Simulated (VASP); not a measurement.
These are PBEsol GGA, VASP's PBE PAW potentials (set 64) (plane waves; VASP) values and carry that method's errors.

The input files of a VASP run:

**INCAR**
```
SYSTEM = CdSe(110) slab
PREC = Normal; ENCUT = 400; LREAL = .False.
LASPH = .True.
EDIFF = 1E-6; NELM = 100; NELMIN = 4
ALGO = Normal; LMAXMIX = 4
ISMEAR = 0; SIGMA = 0.05
GGA = PS
LWAVE = .False.; LCHARG = .False.; LORBIT = 11
LVHAR = .True.
DIPOL = 0.5 0.5 0.5
LDIPOL = .True.; IDIPOL = 3
```

File POSCAR:
```
CdSe(110) slab
1
    6.0931174012     0.0000000000     0.0000000000
    0.0000000000     4.3084846066     0.0000000000
    0.0000000000     0.0000000000    28.0323564674
Cd Se
6 6
Direct
  0.9426995498   0.0000000000   0.6733184254
  0.5185868458   0.5000000000   0.6209128179
  0.0154965542   0.0000000000   0.5362056465
  0.5154965542   0.5000000000   0.4637943535
  0.0185868458   0.0000000000   0.3790871821
  0.4426995498   0.5000000000   0.3266815746
  0.2662642493   0.0000000000   0.6141636281
  0.7465998684   0.5000000000   0.6998367555
  0.2603529325   0.0000000000   0.4592036310
  0.7603529325   0.5000000000   0.5407963690
  0.2465998684   0.0000000000   0.3001632445
  0.7662642493   0.5000000000   0.3858363719
```

**KPOINTS**
```
Automatic mesh
0
Gamma
4 5 1
0 0 0
```

POTCAR, in this order: Cd Se (PBE.64 set). Program: vasp_std. Read from the step before: WAVECAR.

The resulting files:

File OUTCAR:
```
 ion  position               nearest neighbor table
   1  0.943  0.000  0.673-   8 2.57   8 2.57   7 2.58   2 3.67   2 3.67
   2  0.519  0.500  0.621-   8 2.61   7 2.65   7 2.65  10 2.69   1 3.67   1 3.67
   3  0.015  0.000  0.536-   9 2.62  10 2.66  10 2.66   7 2.67
   4  0.515  0.500  0.464-  10 2.62   9 2.66   9 2.66  12 2.67
   5  0.019  0.000  0.379-  11 2.61  12 2.65  12 2.65   9 2.69   6 3.67   6 3.67
   6  0.443  0.500  0.327-  11 2.57  11 2.57  12 2.58   5 3.67   5 3.67
   7  0.266  0.000  0.614-   1 2.58   2 2.65   2 2.65   3 2.67
   8  0.747  0.500  0.700-   1 2.57   1 2.57   2 2.61
   9  0.260  0.000  0.459-   3 2.62   4 2.66   4 2.66   5 2.69
  10  0.760  0.500  0.541-   4 2.62   3 2.66   3 2.66   2 2.69
  11  0.247  0.000  0.300-   6 2.57   6 2.57   5 2.61
  12  0.766  0.500  0.386-   6 2.58   5 2.65   5 2.65   4 2.67
  LATTYP: Found a simple orthorhombic cell.
 ALAT       =     4.3084846066
 B/A-ratio  =     1.4142135710
 C/A-ratio  =     6.5063146389
 Subroutine PRICEL returns:
 Original cell was already a primitive cell.
 Subroutine GETGRP returns: Found  4 space group operations
The static configuration has the point symmetry C_1h.
 The point group associated with its full space group is C_2v.
The dynamic configuration has the point symmetry C_1h.
 Subroutine INISYM returns: Found  4 space group operations
 Subroutine IBZKPT returns following result:
...
```

OSZICAR:
```
       N       E                     dE             d eps       ncg     rms          rms(c)
DAV:   1    -0.359359346153E+02   -0.35936E+02   -0.57967E-05  1248   0.240E-02    0.800E-03
DAV:   2    -0.359359321182E+02    0.24971E-05   -0.12430E-05  1168   0.123E-02    0.497E-03
DAV:   3    -0.359359317142E+02    0.40406E-06   -0.22806E-06   944   0.420E-03    0.340E-03
DAV:   4    -0.359359317337E+02   -0.19530E-07   -0.34215E-07   720   0.205E-03
   1 F= -.35935932E+02 E0= -.35935932E+02  d E =-.239477E-14
```

### OUTCAR
```
------------------------ aborting loop because EDIFF is reached ----------------------------------------
  FORCE on cell =-STRESS in cart. coord.  units (eV):
  Direction    XX          YY          ZZ          XY          YZ          ZX
  --------------------------------------------------------------------------------------
  Total       -1.3296021     -2.0842707     -1.0532305      0.0000000      0.0000000      0.0000000
  in kB       -2.8947335     -4.5377547     -2.2930331      0.0000000      0.0000000      0.0000000
  external PRESSURE =      -3.2418404 kB  Pullay stress =       0.0000000 kB
  volume of cell :      735.91
      direct lattice vectors                 reciprocal lattice vectors
     6.093117401  0.000000000  0.000000000     0.164119602  0.000000000  0.000000000
     0.000000000  4.308484607  0.000000000     0.000000000  0.232100168  0.000000000
     0.000000000  0.000000000 28.032356467     0.000000000  0.000000000  0.035673062
 POSITION                                       TOTAL-FORCE (eV/Angst)
 -----------------------------------------------------------------------------------
      5.74398      0.00000     18.87470        -0.013835      0.000000      0.015826
      3.15981      2.15424     17.40565        -0.017348      0.000000     -0.033993
      0.09442      0.00000     15.03111        -0.041376      0.000000      0.013397
      3.14098      2.15424     13.00125        -0.041376      0.000000     -0.013397
      0.11325      0.00000     10.62671        -0.017348      0.000000      0.033993
      2.69742      2.15424      9.15765        -0.013835      0.000000     -0.015826
      1.62238      0.00000     17.21645         0.058829      0.000000     -0.107265
      4.54912      2.15424     19.61807        -0.040914      0.000000      0.033531
      1.58636      0.00000     12.87256         0.054643      0.000000     -0.038215
      4.63292      2.15424     15.15980         0.054643      0.000000      0.038215
      1.50256      0.00000      8.41428        -0.040914      0.000000     -0.033531
      4.66894      2.15424     10.81590         0.058829      0.000000      0.107265
 -----------------------------------------------------------------------------------
    total drift:                               -0.000067     -0.000000     -0.000004
  FREE ENERGIE OF THE ION-ELECTRON SYSTEM (eV)
  ---------------------------------------------------
  free  energy   TOTEN  =       -35.9359317337 eV

  energy  without entropy=      -35.9359317337  energy(sigma->0) =      -35.93593173

 total charge

# of ion       s       p       d       tot
------------------------------------------
    1        0.489   0.291   9.537  10.317
    2        0.449   0.313   9.544  10.306
    3        0.446   0.308   9.546  10.300
    4        0.446   0.308   9.546  10.300
    5        0.449   0.313   9.544  10.306
    6        0.489   0.291   9.537  10.317
    7        1.447   2.374   0.023   3.843
    8        1.462   2.331   0.022   3.815
    9        1.447   2.365   0.021   3.833
   10        1.447   2.365   0.021   3.833
   11        1.462   2.331   0.022   3.815
   12        1.447   2.374   0.023   3.843
--------------------------------------------------
tot         11.480  15.964  57.385  84.829
```
(Selected blocks of OUTCAR.)

This is a static run at fixed atoms. Its electronic loop converged, but the atoms are not fully relaxed: forces of up to 0.12 eV/Å remain.

The cell is a thin slab with vacuum, built from CdSe (zinc blende, whereas wurtzite is the usual form): (110) face.
